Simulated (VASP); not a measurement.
VASP runs on RbBr share one base input (LDA (Ceperley-Alder, Perdew-Zunger), plane waves, VASP's LDA PAW potentials (set 64)) and change the settings named in each case.

### POSCAR
```
RbBr
1
    6.8427810000     0.0000000000     0.0000000000
    0.0000000000     9.6771540000     0.0000000000
    0.0000000000     0.0000000000    21.3311000000
Rb Br
8 8
Direct
  0.0000000000   0.6250000000   0.4427200000
  0.5000000000   0.3750000000   0.3281590000
  0.5000000000   0.8750000000   0.3281590000
  0.0000000000   0.1250000000   0.4427200000
  0.0000000000   0.1250000000   0.6718410000
  0.5000000000   0.8750000000   0.5572800000
  0.5000000000   0.3750000000   0.5572800000
  0.0000000000   0.6250000000   0.6718410000
  0.0000000000   0.8750000000   0.3281590000
  0.5000000000   0.1250000000   0.4427200000
  0.5000000000   0.6250000000   0.4427200000
  0.0000000000   0.3750000000   0.3281590000
  0.0000000000   0.3750000000   0.5572800000
  0.5000000000   0.6250000000   0.6718410000
  0.5000000000   0.1250000000   0.6718410000
  0.0000000000   0.8750000000   0.5572800000
```

File KPOINTS:
```
Automatic mesh
0
Gamma
3 3 1
0 0 0
```

### INCAR
```
LDIPOL=.True.
LREAL=Auto   # projection in real space or not
DIPOL=0.5 0.5 0.5
LWAVE=.False.
LMAXMIX=4
ALGO=Normal   # blocked Davidson
ENCUT=300   # plane-wave cut-off (eV)
SIGMA=0.1
NELM=100   # most electronic steps
SYSTEM=RbBr
PREC=Accurate
LCHARG=.False.
LASPH=.True.   # aspherical one-centre terms
ISIF=2
IDIPOL=3
ISMEAR=0   # Gaussian
EDIFF=1E-6   # SCF stop (eV)
```

POTCAR, in this order: Rb_sv Br (LDA.64 set). Program: vasp_std.

```csv
change,E (eV/atom),−TS (eV)
base run,-3.1994,0.0000
"EDIFF = 1E-09, ENCUT = 420, KPOINTS 5×5×1 Γ-centred mesh",-3.1991,0.0000
"EDIFF = 1E-04, ENCUT = 210, KPOINTS 4×4×1 Γ-centred mesh",-3.1988,0.0000
"ENCUT = 210, KPOINTS 8×8×1 Γ-centred mesh",-3.1988,0.0000
ENCUT = 180,-3.1974,0.0000
"ENCUT = 180, GGA = PS, ISMEAR = 1, SIGMA = 0.5, KPOINTS 1×1×1 Γ-centred mesh, POTCAR Rb_sv Br (PBE.64 set)",-2.8777,0.7288
"ENCUT = 240, KPOINTS 6×6×1 Γ-centred mesh",-3.1993,0.0000
```
RbBr is an insulator, so its electronic entropy should vanish. The large −TS in the run with GGA = PS is an artefact of the wide Methfessel-Paxton smearing, and that run's energy is unreliable too. Energies of different potentials or functionals have different zeros.  The cell holds a wide vacuum, so values per volume refer to the whole cell.

The cell is a thin slab cut from rocksalt RbBr, with vacuum between its periodic images.
